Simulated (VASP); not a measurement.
# YSn3 (P1) in VASP: single point with r2SCAN

Aim: the single point of YSn3 with r2SCAN.

Program: VASP 6.6.1. These are calculated values, not measurements. Logs are shortened: lines on timing, memory, paths and dates and some standing lists are left out, and cuts for length are marked.

## 1. The structure

The typed cell holds 4 atoms: a = 4.608 Å, b = 4.640 Å, c = 4.712 Å, α = 88.76°, β = 89.85°, γ = 91.19°.

The cell was built by a generator and needn't be a form met in nature.

## 2. Single point, r2SCAN

The input, POSCAR:

```
YSn3
1.0
    4.6074201200     -0.0481619400      0.0065159700
   -0.0481619400      4.6395037300      0.0506370700
    0.0065159700      0.0506370700      4.7112244100
Y Sn
1 3
Direct
    0.9427620000      0.9161500000      0.9905840000
    0.9837160000      0.4896190000      0.4037810000
    0.4103230000      0.9117810000      0.4924870000
    0.4985280000      0.5752080000      0.0363590000
```

The input, INCAR.step1:

```
PREC     = Accurate       # precision mode
ENCUT    = 520            # plane-wave cutoff, eV
ISMEAR   = 1              # smearing method
SIGMA    = 0.0925         # smearing width, eV
LREAL    = F              # projectors in reciprocal space
LASPH    = T              # aspherical terms in the spheres
NELM     = 100            # most SCF steps
NBANDS   = 34             # bands
GGA      = PE             # functional
ALGO     = Normal         # electronic algorithm
EDIFF    = 1E-4           # SCF threshold, eV
LWAVE    = T              # write WAVECAR
LCHARG   = F              # write CHGCAR
```

The input, INCAR.step2:

```
PREC     = Accurate       # precision mode
ENCUT    = 520            # plane-wave cutoff, eV
EDIFF    = 1E-6           # SCF threshold, eV
ISMEAR   = 1              # smearing method
SIGMA    = 0.0925         # smearing width, eV
LREAL    = F              # projectors in reciprocal space
LASPH    = T              # aspherical terms in the spheres
NELM     = 100            # most SCF steps
ALGO     = Normal         # electronic algorithm
ISIF     = 2              # what is computed and relaxed
LWAVE    = F              # write WAVECAR
LCHARG   = T              # write CHGCAR
METAGGA  = R2SCAN         # meta-GGA
LMIXTAU  = T            
LELF     = T              # ELF
LVHAR    = T            
NBANDS   = 34             # bands
ISTART   = 1
```

The input, KPOINTS:

```
Automatic mesh
0
Gamma
  4 4 4
  0 0 0.5
```

Potentials or basis: VASP PAW PBE potentials, release 64 (Y_sv, Sn_d).

Launch:

```sh
$ cat potpaw_PBE.64/Y_sv/POTCAR potpaw_PBE.64/Sn_d/POTCAR > POTCAR
$ cp INCAR.step1 INCAR
$ mpirun -np 1 vasp_std > vasp.out
$ cp INCAR.step2 INCAR
$ mpirun -np 1 vasp_std > vasp.out
```

OUTCAR:

```text
PREC = Accurate
   ENCUT = 520
   EDIFF = 1E-6
   ISMEAR = 1
   LREAL = F
   LASPH = T
   NELM = 100
   ISIF = 2
   METAGGA = R2SCAN
   ISTART = 1

 ion  position               nearest neighbor table
   1  0.943  0.916  0.991-   4 2.57   2 2.76   4 3.04   3 3.18   3 3.20   2 3.33   3 3.40   3 3.40
                             2 3.44   4 3.72   2 3.80   4 3.96
   2  0.984  0.490  0.404-   1 2.76   3 2.78   4 2.86   4 2.95   1 3.33   3 3.35   3 3.38   1 3.44
                             3 3.74   4 3.75   1 3.80
   3  0.410  0.912  0.492-   4 2.72   2 2.78   4 3.00   1 3.18   1 3.20   2 3.35   2 3.38   1 3.40
                             1 3.40   4 3.73   2 3.74
   4  0.499  0.575  0.036-   1 2.57   3 2.72   2 2.86   2 2.95   3 3.00   1 3.04   1 3.72   3 3.73
                             2 3.75   1 3.96

  LATTYP: Found a triclinic cell.
 ALAT       =     6.4707434700
 B/A-ratio  =     0.7120783668
 C/A-ratio  =     0.7281236009
 COS(alpha) =     0.0026846485
 COS(beta)  =     0.0174324260
 COS(gamma) =     0.6971523743

  Lattice vectors:

 A1 = (  -4.5592581800,  -4.5913417900,  -0.0571530400)
 A2 = (  -4.6074201200,   0.0481619400,  -0.0065159700)
 A3 = (  -0.0065159700,  -0.0506370700,  -4.7112244100)

Analysis of symmetry for initial positions (statically):
=====================================================================
 Subroutine PRICEL returns:
 Original cell was already a primitive cell.

 Routine SETGRP: Setting up the symmetry group for a
 triclinic supercell.

 Subroutine GETGRP returns: Found  1 space group operations
 (whereof  1 operations were pure point group operations)
 out of a pool of  2 trial point group operations.

The static configuration has the point symmetry C_1 .

Analysis of symmetry for dynamics (positions and initial velocities):
=====================================================================
 Subroutine PRICEL returns:
 Original cell was already a primitive cell.

 Routine SETGRP: Setting up the symmetry group for a
 triclinic supercell.

 Subroutine GETGRP returns: Found  1 space group operations
 (whereof  1 operations were pure point group operations)
 out of a pool of  2 trial point group operations.

The dynamic configuration has the point symmetry C_1 .

 Subroutine INISYM returns: Found  1 space group operations
 (whereof  1 operations are pure point group operations),
 and found     1 'primitive' translations

----------------------------------------------------------------------------------------

                                     Primitive cell

  volume of cell :     100.6848

  direct lattice vectors                    reciprocal lattice vectors
     4.607420120 -0.048161940  0.006515970     0.217065252  0.002256861 -0.000324474
    -0.048161940  4.639503730  0.050637070     0.002256861  0.215589047 -0.002320310
     0.006515970  0.050637070  4.711224410    -0.000324474 -0.002320310  0.212284434

  length of vectors
     4.607676442  4.640030016  4.711501036     0.217077227  0.215613345  0.212297362

  position of ions in fractional coordinates (direct lattice)
     0.942762000  0.916150000  0.990584000
     0.983716000  0.489619000  0.403781000
     0.410323000  0.911781000  0.492487000
     0.498528000  0.575208000  0.036359000

  ion indices of the primitive-cell ions
   primitive index   ion index
                 1           1
                 2           2
                 3           3
                 4           4

----------------------------------------------------------------------------------------

 KPOINTS: Automatic mesh

Automatic generation of k-mesh.
 Grid dimensions read from file:
 generate k-points for:    4    4    4

 Generating k-lattice:

  Cartesian coordinates                     Fractional coordinates (reciprocal lattice)
     0.054266313  0.000564215 -0.000081119     0.250000000  0.000000000  0.000000000
     0.000564215  0.053897262 -0.000580078     0.000000000  0.250000000  0.000000000
    -0.000081119 -0.000580078  0.053071109     0.000000000  0.000000000  0.250000000

  Length of vectors
     0.054269307  0.053903336  0.053074341

  Shift w.r.t. Gamma in fractional coordinates (k-lattice)
     0.000000000  0.000000000  0.500000000

 Subroutine IBZKPT returns following result:
 ===========================================

 Found     32 irreducible k-points:

 Following reciprocal coordinates:
            Coordinates               Weight
  0.000000  0.000000  0.125000      2.000000
  0.250000 -0.000000  0.125000      2.000000
  0.500000 -0.000000  0.125000      2.000000
 -0.250000  0.000000  0.125000      2.000000
 -0.000000  0.250000  0.125000      2.000000
  0.250000  0.250000  0.125000      2.000000
[... 16 lines left out ...]
  0.500000  0.250000  0.375000      2.000000
 -0.250000  0.250000  0.375000      2.000000
 [... further k-points ...]
   k-points           NKPTS =     32   k-points in BZ     NKDIM =     32   number of bands    NBANDS=     34
   number of dos      NEDOS =    301   number of ions     NIONS =      4
   total plane-waves  NPLWV =  46656
   dimension x,y,z NGX =    36 NGY =   36 NGZ =   36
   dimension x,y,z NGXF=    72 NGYF=   72 NGZF=   72
   ions per type =               1   3
   NGX,Y,Z   is equivalent  to a cutoff of  12.99, 12.90, 12.70 a.u.
   NGXF,Y,Z  is equivalent  to a cutoff of  25.98, 25.80, 25.41 a.u.
 SYSTEM =  unknown system
   PREC   = accura    normal or accurate (medium, high low for compatibility)
   ISTART =      1    job   : 0-new  1-cont  2-samecut
   ICHARG =      0    charge: 1-file 2-atom 10-const
   ISPIN  =      1    spin polarized calculation?
   LNONCOLLINEAR =      F non collinear calculations
   LSORBIT =      F    spin-orbit coupling
   LASPH  =      T    aspherical Exc in radial PAW
   ENCUT  =  520.0 eV  38.22 Ry    6.18 a.u.   8.57  8.63  8.76*2*pi/ulx,y,z
   NELM   =    100;   NELMIN=  2; NELMDL=  0     # of ELM steps
   EDIFF  = 0.1E-05   stopping-criterion for ELM
   LREAL  =      F    real-space projection
   EDIFFG = 0.1E-04   stopping-criterion for IOM
   NSW    =      0    number of steps for IOM
   IBRION =     -1    ionic relax: 0-MD 1-quasi-New 2-CG
   NFREE  =      0    steps in history (QN), initial steepest desc. (CG)
   ISIF   =      2    stress and relaxation
   ISYM   =      2    0-nonsym 1-usesym 2-fastsym
   POTIM  = 0.5000    time-step for ionic-motion
   TEBEG  =    0.0;   TEEND  =   0.0 temperature during run
   PSTRESS=    0.0 pullay stress
   NELECT =      53.0000    total number of electrons
   NUPDOWN=      -1.0000    fix difference up-down
   EMIN   =  10.00;   EMAX   =-10.00  energy-range for DOS
   EFERMI =   0.00;   METHOD = LEGACY
   ISMEAR =     1;   SIGMA  =   0.09  broadening in eV -4-tet -1-fermi 0-gaus
   EFERMI_NEDOS =   21; number of points for ismear=-14 and -15
   IALGO  =     38    algorithm
   IMIX   =      4    mixing-type and parameters
     AMIX     =   0.40;   BMIX     =  1.00
     AMIX_MAG =   1.60;   BMIX_MAG =  1.00
  volume/ion in A,a.u.               =      25.17       169.86
  Fermi-wavevector in a.u.,A,eV,Ry     =   1.321840  2.497915 23.772915  1.747260
  Thomas-Fermi vector in A             =   2.451564
   LORBIT       =      0    0 simple, 1 ext, 2 COOP (PROOUT), +10 PAW based schemes
   METAGGA = R2SCAN    functional components
   LHFCALC =     F    Hartree Fock is set to
   AEXX    =    0.0000 exact exchange contribution
   IVDW    =     0    specifies the selected vdW correction
   LEPSILON=     F    determine dielectric tensor
   LRPA    =     F    only Hartree local field effects (RPA)
 non-spin polarized calculation
 Methfessel and Paxton  Order N= 1 SIGMA  =   0.09
  energy-cutoff  :      520.00
  volume of cell :      100.68
 maximum number of plane-waves:      2721
 NGX is ok and might be reduce to    36
   NGX = 17   NGY = 17   NGZ = 17

 number of electron      53.0000009 magnetization

 Free energy of the ion-electron system (eV)
  ---------------------------------------------------
  ext. energy  EPLUGINS =         0.00000000
  ---------------------------------------------------
  free energy    TOTEN  =       -93.31124715 eV

  energy without entropy =      -93.30858854  energy(sigma->0) =      -93.31036095

 E-fermi :   8.2046     XC(G=0): -11.3590

 val. band max:        8.1924850891   @ k =   0.2500   0.0000   0.3750
 cond. band min:       8.2047623005   @ k =   0.5000  -0.0000   0.3750
 fundamental gap:      0.0122772114
 Fermi energy:         8.2046143167

 k-point     1 :       0.0000    0.0000    0.1250
  band No.  band energies     occupation
      1     -36.4924      2.00000
      2     -16.2958      2.00000
      3     -16.0545      2.00000
      4     -15.9314      2.00000
      5     -14.5648      2.00000
      6     -14.5160      2.00000
[... 26 lines left out ...]
     33      12.0037      0.00000
     34      12.7033      0.00000

 k-point     2 :       0.2500   -0.0000    0.1250
  band No.  band energies     occupation
      1     -36.4918      2.00000
      2     -16.2959      2.00000
      3     -16.0603      2.00000
      4     -15.9318      2.00000
      5     -14.5579      2.00000
      6     -14.4987      2.00000
[... 26 lines left out ...]
     33      12.1123      0.00000
     34      12.5240      0.00000

 k-point     3 :       0.5000   -0.0000    0.1250
  band No.  band energies     occupation
      1     -36.4912      2.00000
      2     -16.2992      2.00000
      3     -16.0572      2.00000
      4     -15.9385      2.00000
      5     -14.5466      2.00000
      6     -14.4577      2.00000
[... 26 lines left out ...]
     33      11.7123      0.00000
     34      13.2586      0.00000

 k-point     4 :      -0.2500    0.0000    0.1250
  band No.  band energies     occupation
      1     -36.4918      2.00000
      2     -16.2994      2.00000
      3     -16.0502      2.00000
      4     -15.9389      2.00000
      5     -14.5538      2.00000
      6     -14.5004      2.00000
[... 26 lines left out ...]
     33      12.0876      0.00000
     34      12.7392      0.00000

 k-point     5 :      -0.0000    0.2500    0.1250
  band No.  band energies     occupation
      1     -36.4919      2.00000
      2     -16.3048      2.00000
      3     -16.0596      2.00000
      4     -15.9411      2.00000
      5     -14.5605      2.00000
      6     -14.5022      2.00000
[... 621 lines left out ...]
 k-point    22 :       0.2500    0.2500    0.3750
  band No.  band energies     occupation
      1     -36.4909      2.00000
      2     -16.3059      2.00000
      3     -16.0641      2.00000
      4     -15.9428      2.00000
      5     -14.5352      2.00000
      6     -14.4873      2.00000
[... 26 lines left out ...]
     33      12.0345      0.00000
     34      13.0597      0.00000

 k-point    23 :       0.5000    0.2500    0.3750
  band No.  band energies     occupation
      1     -36.4904      2.00000
      2     -16.2911      2.00000
      3     -16.0488      2.00000
      4     -15.9399      2.00000
      5     -14.5240      2.00000
      6     -14.4618      2.00000
[... 26 lines left out ...]
     33      12.5022      0.00000
     34      13.3200      0.00000

 k-point    24 :      -0.2500    0.2500    0.3750
  band No.  band energies     occupation
      1     -36.4909      2.00000
      2     -16.2959      2.00000
      3     -16.0568      2.00000
      4     -15.9532      2.00000
      5     -14.5355      2.00000
      6     -14.4922      2.00000
[... 26 lines left out ...]
     33      12.2100      0.00000
     34      12.9605      0.00000

 [... further k-points ...]

------------------------ aborting loop because EDIFF is reached ----------------------------------------

  FORCE on cell =-STRESS in cart. coord.  units (eV):
  Direction    XX          YY          ZZ          XY          YZ          ZX
  --------------------------------------------------------------------------------------
  -------------------------------------------------------------------------------------
  Total       12.5118471     10.3231245      7.6290223      4.5131320     -2.3385353      1.2206757
  in kB      199.0984809    164.2697833    121.3990816     71.8165523    -37.2126364     19.4243642
  external PRESSURE =     161.5891153 kB  Pullay stress =       0.0000000 kB

 VOLUME and BASIS-vectors are now :
 -----------------------------------------------------------------------------
  energy-cutoff  :      520.00
  volume of cell :      100.68
      direct lattice vectors                 reciprocal lattice vectors
     4.607420120 -0.048161940  0.006515970     0.217065252  0.002256861 -0.000324474
    -0.048161940  4.639503730  0.050637070     0.002256861  0.215589047 -0.002320310
     0.006515970  0.050637070  4.711224410    -0.000324474 -0.002320310  0.212284434

 POSITION                                       TOTAL-FORCE (eV/Angst)
 -----------------------------------------------------------------------------------
      4.30603      4.25524      4.71940         1.980247      4.743575     -2.215438
      4.51144      2.24466      1.93351        -0.132299     -3.005417      2.639020
      1.84983      4.23539      2.36906         1.055272      2.518637      1.068192
      2.26946      2.64651      0.20367        -2.903219     -4.256795     -1.491773
 -----------------------------------------------------------------------------------
    total drift:                               -0.001151     -0.000308     -0.000580

  FREE ENERGIE OF THE ION-ELECTRON SYSTEM (eV)
  ---------------------------------------------------
  free  energy   TOTEN  =       -93.3112471540 eV

  energy  without entropy=      -93.3085885379  energy(sigma->0) =      -93.31036095
```

Wall time 4 min (1 thread of Intel Xeon Platinum 8488C (Sapphire Rapids), shared host); peak memory 0.28 GiB.

Results:

| Quantity | Value |
| --- | --- |
| Free energy | -93.3112 eV |
| Pressure | 16.2 GPa |
| Largest force | 5.597 eV/Å |
| Band gap on the k mesh | none (metal or under the smearing width) |

Forces on the atoms (eV/Å):
```
Y    1.980  4.744 -2.215
Sn  -0.132 -3.005  2.639
Sn   1.055  2.519  1.068
Sn  -2.903 -4.257 -1.492
```

Levels at points of the mesh, in eV from the Fermi level:
| k point | band 23 | band 24 | band 25 | band 26 | band 27 | band 28 | band 29 | band 30 |
| --- | --- | --- | --- | --- | --- | --- | --- | --- |
| (0.00, 0.00, 0.12) | -3.86 | -3.26 | -2.60 | -0.17 | -0.09 | 0.75 | 1.31 | 1.52 |

Caveat: so large a pressure means that the cell lies far from this level's equilibrium, or that cutoff or potentials fall short; the potentials were made for another functional, which shifts forces and pressure.
